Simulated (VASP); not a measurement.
# TaTeSe in VASP: a series of runs

The runs below take TaTeSe through single point, with PBE+D3(BJ).

Program: VASP 6.6.1. These are calculated values, not measurements. Logs are shortened: lines on timing, memory, paths and dates and some standing lists are left out, and cuts for length are marked.

### 1 The cell of the first run

The cell holds a slab with vacuum, 6 atoms: a = 3.549 Å, b = 3.549 Å, c = 24.500 Å, α = 90.00°, β = 90.00°, γ = 120.00°.

The cell was built by a generator and needn't be a form met in nature.

### 2 Single point, PBE+D3(BJ) (upper layer slid by (1/6, 2/6) of the cell)

Contents of INCAR:

```
PREC = Accurate
ENCUT = 520
EDIFF = 1E-6
ISMEAR = 0
SIGMA = 0.1
LREAL = False
LASPH = True
NELM = 80
ALGO = Fast
ISIF = 2
LWAVE = False
LCHARG = True
LDIPOL = True
IDIPOL = 3
DIPOL = 0.5 0.5 0.396
GGA = PE
IVDW = 12
LELF = True
LVHAR = True
LVACPOTAV = True
NBANDS = 32
```

Contents of KPOINTS:

```
Automatic mesh
0
Gamma
  9 9 1
```

Contents of POSCAR:

```
TaTeSe
1.0
    3.5491652991      0.0000000000      0.0000000000
   -1.7745826495      3.0736673112      0.0000000000
    0.0000000000      0.0000000000     24.5004428676
Ta Se Te
2 2 2
Direct
    0.0000000000      0.0000000000      0.2612984056
   -0.1666666667      0.6666666667      0.5396697587
    0.3333333333      0.6666666667      0.3265337479
    0.1666666667      1.3333333333      0.6049051010
    0.6666666667      0.3333333333      0.1836701493
    0.5000000000      1.0000000000      0.4620415025
```

Potentials or basis: VASP PAW PBE potentials, release 64 (Ta_pv, Se, Te).

Launch:

```
> cat potpaw_PBE.64/Ta_pv/POTCAR potpaw_PBE.64/Se/POTCAR potpaw_PBE.64/Te/POTCAR > POTCAR
> mpirun -np 1 vasp_std > vasp.out
```

OUTCAR:

```text
PREC = Accurate
   ENCUT = 520
   EDIFF = 1E-6
   ISMEAR = 0
   LREAL = False
   LASPH = True
   NELM = 80
   ISIF = 2
   GGA = PE
   IVDW = 12
 IVDW          = 12

 ion  position               nearest neighbor table
   1  0.000  0.000  0.261-   3 2.60   3 2.60   3 2.60   5 2.80   5 2.80   5 2.80
   2  0.833  0.667  0.540-   4 2.60   4 2.60   4 2.60   6 2.80   6 2.80   6 2.80
   3  0.333  0.667  0.327-   1 2.60   1 2.60   1 2.60
   4  0.167  0.333  0.605-   2 2.60   2 2.60   2 2.60
   5  0.667  0.333  0.184-   1 2.80   1 2.80   1 2.80
   6  0.500  0.000  0.462-   2 2.80   2 2.80   2 2.80

  LATTYP: Found a hexagonal cell.
 ALAT       =     3.5491652991
 C/A-ratio  =     6.9031563207

  Lattice vectors:

 A1 = (   3.5491652991,   0.0000000000,   0.0000000000)
 A2 = (  -1.7745826495,   3.0736673112,   0.0000000000)
 A3 = (   0.0000000000,   0.0000000000,  24.5004428676)

Analysis of symmetry for initial positions (statically):
=====================================================================
 Subroutine PRICEL returns:
 Original cell was already a primitive cell.

 Routine SETGRP: Setting up the symmetry group for a
 hexagonal supercell.

 Subroutine GETGRP returns: Found  2 space group operations
 (whereof  2 operations were pure point group operations)
 out of a pool of 24 trial point group operations.

The static configuration has the point symmetry C_1h.

Analysis of symmetry for dynamics (positions and initial velocities):
=====================================================================
 Subroutine PRICEL returns:
 Original cell was already a primitive cell.

 Routine SETGRP: Setting up the symmetry group for a
 hexagonal supercell.

 Subroutine GETGRP returns: Found  2 space group operations
 (whereof  2 operations were pure point group operations)
 out of a pool of 24 trial point group operations.

The dynamic configuration has the point symmetry C_1h.

 Subroutine INISYM returns: Found  2 space group operations
 (whereof  2 operations are pure point group operations),
 and found     1 'primitive' translations

----------------------------------------------------------------------------------------

                                     Primitive cell

  volume of cell :     267.2742

  direct lattice vectors                    reciprocal lattice vectors
     3.549165299  0.000000000  0.000000000     0.281756389  0.162672127  0.000000000
    -1.774582650  3.073667311  0.000000000     0.000000000  0.325344255  0.000000000
     0.000000000  0.000000000 24.500442868     0.000000000  0.000000000  0.040815589

  length of vectors
     3.549165299  3.549165299 24.500442868     0.325344255  0.325344255  0.040815589

  position of ions in fractional coordinates (direct lattice)
     0.000000000  0.000000000  0.261298406
[... 101 lines left out ...]
   EFERMI_NEDOS =   21; number of points for ismear=-14 and -15
   IALGO  =     68    algorithm
   IMIX   =      4    mixing-type and parameters
     AMIX     =   0.40;   BMIX     =  1.00
     AMIX_MAG =   1.60;   BMIX_MAG =  1.00
  volume/ion in A,a.u.               =      44.55       300.61
  Fermi-wavevector in a.u.,A,eV,Ry     =   0.910630  1.720840 11.282581  0.829246
  Thomas-Fermi vector in A             =   2.034814
   LORBIT       =      0    0 simple, 1 ext, 2 COOP (PROOUT), +10 PAW based schemes
   GGA     = PE    functional components
   LHFCALC =     F    Hartree Fock is set to
   AEXX    =    0.0000 exact exchange contribution
   IVDW    =    12    specifies the selected vdW correction
   LEPSILON=     F    determine dielectric tensor
   LRPA    =     F    only Hartree local field effects (RPA)
 non-spin polarized calculation
 RMM-DIIS sequential band-by-band and
 Gauss-broadening in eV      SIGMA  =   0.10
  energy-cutoff  :      520.00
  volume of cell :      267.27
 maximum number of plane-waves:      7303
   NGX = 13   NGY = 13   NGZ = 91

 dipolmoment           0.000000      0.000000     -0.419769 electrons x Angstroem

 number of electron      45.9999998 magnetization

 dipolmoment           0.000000      0.000000      0.028971 electrons x Angstroem

 Free energy of the ion-electron system (eV)
  ---------------------------------------------------
  ext. energy  EPLUGINS =         0.00000000
  ---------------------------------------------------
  free energy    TOTEN  =       -40.07401929 eV

  energy without entropy =      -40.05037427  energy(sigma->0) =      -40.06219678

 E-fermi :   1.1601     XC(G=0):  -6.0468

 val. band max:        1.1155216109   @ k =   0.0000   0.1111   0.0000
 cond. band min:       1.1817502859   @ k =  -0.4444   0.3333   0.0000
 fundamental gap:      0.0662286750
 Fermi energy:         1.1601094766

 k-point     1 :       0.0000    0.0000    0.0000
  band No.  band energies     occupation
      1     -33.9838      2.00000
      2     -33.9833      2.00000
      3     -33.9831      2.00000
      4     -33.9780      2.00000
      5     -33.9514      2.00000
      6     -33.9428      2.00000
[... 829 lines left out ...]
     31       4.9409      0.00000
     32       5.5020      0.00000

 [... further k-points ...]

------------------------ aborting loop because EDIFF is reached ----------------------------------------

 Edisp (eV)   -2.41526

 E8    (eV) :    -1.1568

  FORCE on cell =-STRESS in cart. coord.  units (eV):
  Direction    XX          YY          ZZ          XY          YZ          ZX
  --------------------------------------------------------------------------------------
  -------------------------------------------------------------------------------------
  Total      -0.47682    -0.47252     0.15895    -0.00000     0.32657     0.00000
  in kB      -2.85832    -2.83251     0.95280    -0.00000     1.95761     0.00000
  external pressure =       -1.58 kB  Pullay stress =        0.00 kB

 VOLUME and BASIS-vectors are now :
 -----------------------------------------------------------------------------
  energy-cutoff  :      520.00
  volume of cell :      267.27
      direct lattice vectors                 reciprocal lattice vectors
     3.549165299  0.000000000  0.000000000     0.281756389  0.162672127  0.000000000
    -1.774582650  3.073667311  0.000000000     0.000000000  0.325344255  0.000000000
     0.000000000  0.000000000 24.500442868     0.000000000  0.000000000  0.040815589

 POSITION                                       TOTAL-FORCE (eV/Angst)
 -----------------------------------------------------------------------------------
      0.00000      0.00000      6.40193        -0.000000     -0.002016      0.111334
      1.77458      2.04911     13.22215         0.000000      0.035348     -0.141177
     -0.00000      2.04911      8.00022        -0.000000     -0.104784     -0.025258
      0.00000      1.02456     14.82044        -0.000000     -0.010502      0.123170
      1.77458      1.02456      4.50000         0.000000      0.009678     -0.074669
      1.77458      0.00000     11.32022         0.000000      0.072276      0.006599
 -----------------------------------------------------------------------------------
    total drift:                                0.000000      0.000435     -0.000828

  FREE ENERGIE OF THE ION-ELECTRON SYSTEM (eV)
  ---------------------------------------------------
  free  energy   TOTEN  =       -42.4892752951 eV

  energy  without entropy=      -42.4656302782  energy(sigma->0) =      -42.47745279

 vacuum level on the upper side and lower side of the slab         5.914         5.433
```

stdout:

```text
POSCAR found type information on POSCAR TaSeTe
 POSCAR found :  3 types and       6 ions
 scaLAPACK will be used
 LDA part: xc-table for (Slater+PW92), standard interpolation
 POSCAR, INCAR and KPOINTS ok, starting setup
 FFT: planning ... GRIDC
 FFT: planning ... GRID_SOFT
 FFT: planning ... GRID
 WAVECAR not read
 entering main loop
 -----------------------------------------------------------------------------
|                                                                             |
|           W    W    AA    RRRRR   N    N  II  N    N   GGGG   !!!           |
|           W    W   A  A   R    R  NN   N  II  NN   N  G    G  !!!           |
|           W    W  A    A  R    R  N N  N  II  N N  N  G       !!!           |
|           W WW W  AAAAAA  RRRRR   N  N N  II  N  N N  G  GGG   !            |
|           WW  WW  A    A  R   R   N   NN  II  N   NN  G    G                |
|           W    W  A    A  R    R  N    N  II  N    N   GGGG   !!!           |
|                                                                             |
|     Did not find any points to average over, which means that no vacuum     |
|     field-free region was found. Please increase the size of  your cell     |
|     in the dimension of the dipole correction to obtain accurate            |
|     workfunction values.                                                    |
|                                                                             |
 -----------------------------------------------------------------------------
```

Run time: 5.7 min. Hardware: 1 thread of Intel Xeon Platinum 8488C (Sapphire Rapids), shared host; peak memory 0.5 GiB.

Results:

```
Free energy                     : -42.4893 eV
Largest force                   : 0.146 eV/Å
Band gap on the k mesh          : none (metal or under the smearing width)
Dispersion energy per atom      : -0.403 eV
Work function of the upper face : 4.75 eV
Work function of the lower face : 4.27 eV
```

Forces on the atoms (eV/Å):
```
Ta   0.000 -0.002  0.111
Ta   0.000  0.035 -0.141
Se   0.000 -0.105 -0.025
Se   0.000 -0.011  0.123
Te   0.000  0.010 -0.075
Te   0.000  0.072  0.007
```

The run has no spin-orbit coupling, so splittings on Ta, Te are missing.

### 3 Single point, PBE+D3(BJ) (upper layer slid by (0/6, 0/6) of the cell)

Contents of INCAR:

```
SYSTEM = TaTeSe
PREC = Accurate
ENCUT = 520
EDIFF = 1E-7
ISMEAR = 0
SIGMA = 0.1
LREAL = .FALSE.
LASPH = .TRUE.
NELM = 60
ALGO = Fast
ISIF = 2
LWAVE = .FALSE.
LCHARG = .TRUE.
LDIPOL = .TRUE.
IDIPOL = 3
DIPOL = 0.5 0.5 0.396
GGA = PE
IVDW = 12
LELF = .TRUE.
LVHAR = .TRUE.
LVACPOTAV = .TRUE.
NBANDS = 32
```

Contents of KPOINTS:

```
Automatic mesh
0
G
  9 9 1
  0 0 0
```

Contents of POSCAR:

```
TaTeSe
1.0
    3.5491652991      0.0000000000      0.0000000000
   -1.7745826495      3.0736673112      0.0000000000
    0.0000000000      0.0000000000     24.5004428676
Ta Se Te
2 2 2
Direct
    0.0000000000      0.0000000000      0.2612984056
   -0.3333333333      0.3333333333      0.5396697587
    0.3333333333      0.6666666667      0.3265337479
    0.0000000000      1.0000000000      0.6049051010
    0.6666666667      0.3333333333      0.1836701493
    0.3333333333      0.6666666667      0.4620415025
```

Potentials or basis: VASP PAW PBE potentials, release 64 (Ta_pv, Se, Te).

Launch:

```
> cat potpaw_PBE.64/Ta_pv/POTCAR potpaw_PBE.64/Se/POTCAR potpaw_PBE.64/Te/POTCAR > POTCAR
> mpirun -np 1 vasp_std > vasp.out
```

Run time: 3.2 min. Hardware: 1 thread of Intel Xeon Platinum 8488C (Sapphire Rapids), shared host; peak memory 0.43 GiB.

The run converged. Its results:

| Property | Result |
| --- | --- |
| Free energy | -42.4149 eV |
| Largest force | 0.229 eV/Å |
| Band gap on the k mesh | none (metal or under the smearing width) |
| Dispersion energy per atom | -0.402 eV |
| Work function of the upper face | 4.77 eV |
| Work function of the lower face | 4.28 eV |

Forces in eV/Å, atoms in the order of the input:
```
Ta   0.000  0.000  0.092
Ta   0.000  0.000 -0.146
Se   0.000  0.000 -0.229
Se   0.000  0.000  0.140
Te   0.000  0.000 -0.079
Te   0.000  0.000  0.224
```

Levels at points of the mesh, in eV from the Fermi level:
```csv
k point,band 20,band 21,band 22,band 23,band 24,band 25,band 26,band 27
"(0.00, 0.00, 0.00)",0.20,0.20,0.23,0.23,0.48,0.60,0.60,0.74
```

### 4 Single point, PBE+D3(BJ) (upper layer slid by (0/6, 3/6) of the cell)

Contents of INCAR:

```
SYSTEM = TaTeSe
PREC = Accurate
ENCUT = 520
EDIFF = 1E-6
ISMEAR = 0
SIGMA = 0.1
LREAL = .False.
LASPH = .True.
NELM = 60
ALGO = Fast
ISIF = 2
LWAVE = .False.
LCHARG = .False.
LDIPOL = .True.
IDIPOL = 3
DIPOL = 0.5 0.5 0.396
GGA = PE
IVDW = 12
NBANDS = 32
```

Contents of KPOINTS:

```
regular mesh
0
Gamma
  9 9 1
  0 0 0
```

Contents of POSCAR:

```
TaTeSe
1.0
    3.5491652991      0.0000000000      0.0000000000
   -1.7745826495      3.0736673112      0.0000000000
    0.0000000000      0.0000000000     24.5004428676
Ta Se Te
2 2 2
Direct
    0.0000000000      0.0000000000      0.2612984056
   -0.3333333333      0.8333333333      0.5396697587
    0.3333333333      0.6666666667      0.3265337479
    0.0000000000      1.5000000000      0.6049051010
    0.6666666667      0.3333333333      0.1836701493
    0.3333333333      1.1666666667      0.4620415025
```

Launch:

```
> cat potpaw_PBE.64/Ta_pv/POTCAR potpaw_PBE.64/Se/POTCAR potpaw_PBE.64/Te/POTCAR > POTCAR
> mpirun -np 1 vasp_std > vasp.out
```

It took 5.8 min on 1 thread of Intel Xeon Platinum 8488C (Sapphire Rapids), shared host; peak memory 0.49 GiB.

The run converged. Its results:

```yaml
Free_energy: -42.5255 eV
Largest_force: 0.114 eV/Å
Band_gap_on_the_k_mesh: none (metal or under the smearing width)
Dispersion_energy_per_atom: -0.403 eV
```

Forces in eV/Å, atoms in the order of the input:
```
Ta  -0.003 -0.002  0.114
Ta   0.004  0.002 -0.101
Se  -0.003 -0.002  0.072
Se   0.000  0.000  0.099
Te   0.001  0.000 -0.073
Te   0.001  0.001 -0.111
```

Levels at points of the mesh, in eV from the Fermi level:
```
           k point  band 21  band 22  band 23  band 24  band 25  band 26
(0.00, 0.00, 0.00)     0.22     0.23     0.23     0.41     0.62     0.67
```

Spin-orbit coupling is left out, which matters for the levels of Ta, Te.

### 5 Overview

| cell | further INCAR settings | gap on the mesh (eV) | largest force (eV/Å) | work function (eV) |
| --- | --- | --- | --- | --- |
| upper layer slid by (1/6, 2/6) of the cell | ALGO = Fast; EDIFF = 1e-06; NBANDS = 32 | none | 0.15 | 4.75 |
| upper layer slid by (0/6, 0/6) of the cell | ALGO = Fast; EDIFF = 1e-07; NBANDS = 32 | none | 0.23 | 4.77 |
| upper layer slid by (0/6, 3/6) of the cell | ALGO = Fast; EDIFF = 1e-06; NBANDS = 32 | none | 0.11 | - |

Alike in all rows: task single point; level PBE+D3(BJ); potentials or basis VASP PAW PBE potentials, release 64 (Ta_pv, Se, Te); no spin polarisation; k mesh 9 × 9 × 1; cutoff (eV) 520; smearing gaussian 0.1 eV.

Absolute energies hang on the potentials; compare differences alone.
